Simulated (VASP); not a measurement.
Computed with PBE GGA, VASP's PBE PAW potentials (set 64) (plane waves; VASP 6.6.1).

VASP input:

**KPOINTS**
```
Automatic mesh
0
Gamma
12 12 10
0 0 0
```

### POSCAR
```
CuAu
1
    2.8379164734     0.0000000000    -0.0000000000
    0.0000000000     2.8379164734    -0.0000000000
   -0.0000000000    -0.0000000000     3.7207261260
Cu Au
1 1
Direct
  0.0000000000   0.0000000000   0.0000000000
  0.5000000000   0.5000000000   0.4798426443
```

INCAR:
```
ALGO=Normal
EDIFF=1E-7
ENCUT=480
GGA=PE
ISIF=2
ISMEAR=1
LASPH=.True.
LCHARG=.False.
LMAXMIX=6
LREAL=.False.
LWAVE=.False.
NELM=100
PREC=Accurate
SIGMA=0.1
SYSTEM=CuAu
```

POTCAR, in this order: Cu Au (PBE.64 set). Program: vasp_std.

The resulting files:

### OSZICAR
```
       N       E                     dE             d eps       ncg     rms          rms(c)
DAV:   1     0.126981137994E+03    0.12698E+03   -0.10969E+04  5256   0.197E+03
DAV:   2    -0.364071222655E+01   -0.13062E+03   -0.12476E+03  5180   0.322E+02
DAV:   3    -0.796185298620E+01   -0.43211E+01   -0.42507E+01  6302   0.691E+01
DAV:   4    -0.800774013091E+01   -0.45887E-01   -0.45874E-01  5701   0.614E+00
DAV:   5    -0.800922656040E+01   -0.14864E-02   -0.14864E-02  7516   0.121E+00    0.110E+01
DAV:   6    -0.751413559361E+01    0.49509E+00   -0.85672E+00  5184   0.854E+01    0.546E+00
DAV:   7    -0.710416815794E+01    0.40997E+00   -0.31137E+00  6248   0.911E+01    0.550E+00
DAV:   8    -0.705409784387E+01    0.50070E-01   -0.23715E-01  7067   0.125E+01    0.279E+00
DAV:   9    -0.704633448583E+01    0.77634E-02   -0.33378E-02  7725   0.506E+00    0.222E-01
DAV:  10    -0.704563918854E+01    0.69530E-03   -0.57700E-03  7621   0.152E+00    0.101E-01
DAV:  11    -0.704563987157E+01   -0.68303E-06   -0.19155E-04  7706   0.394E-01    0.343E-02
DAV:  12    -0.704563191291E+01    0.79587E-05   -0.26885E-05  7113   0.171E-01    0.637E-03
DAV:  13    -0.704563193294E+01   -0.20028E-07   -0.10169E-06  7714   0.167E-02    0.154E-03
DAV:  14    -0.704563195689E+01   -0.23953E-07   -0.96872E-08  3416   0.777E-03
   1 F= -.70456320E+01 E0= -.70457034E+01  d E =0.214259E-03
```

**OUTCAR**
```
------------------------ aborting loop because EDIFF is reached ----------------------------------------
  FORCE on cell =-STRESS in cart. coord.  units (eV):
  Direction    XX          YY          ZZ          XY          YZ          ZX
  --------------------------------------------------------------------------------------
  Total        0.2640746      0.2640746     -0.1544202      0.0000000      0.0000000      0.0000000
  in kB       14.1192062     14.1192062     -8.2563445      0.0000000      0.0000000      0.0000000
  external PRESSURE =       6.6606893 kB  Pullay stress =       0.0000000 kB
  volume of cell :       29.97
      direct lattice vectors                 reciprocal lattice vectors
     2.837916473  0.000000000  0.000000000     0.352371188  0.000000000  0.000000000
     0.000000000  2.837916473  0.000000000     0.000000000  0.352371188  0.000000000
     0.000000000  0.000000000  3.720726126     0.000000000  0.000000000  0.268764743
 POSITION                                       TOTAL-FORCE (eV/Angst)
 -----------------------------------------------------------------------------------
      0.00000      0.00000      0.00000        -0.000000      0.000000     -0.453310
      1.41896      1.41896      1.78536         0.000000     -0.000000      0.453310
 -----------------------------------------------------------------------------------
    total drift:                                0.000000      0.000000      0.000160
  FREE ENERGIE OF THE ION-ELECTRON SYSTEM (eV)
  ---------------------------------------------------
  free  energy   TOTEN  =        -7.0456319569 eV

  energy  without entropy=       -7.0458462161  energy(sigma->0) =       -7.04570338
```
(Selected blocks of OUTCAR.)

The compound is CuAu in the L1_0 structure. This cell was strained or had an atom moved on purpose.
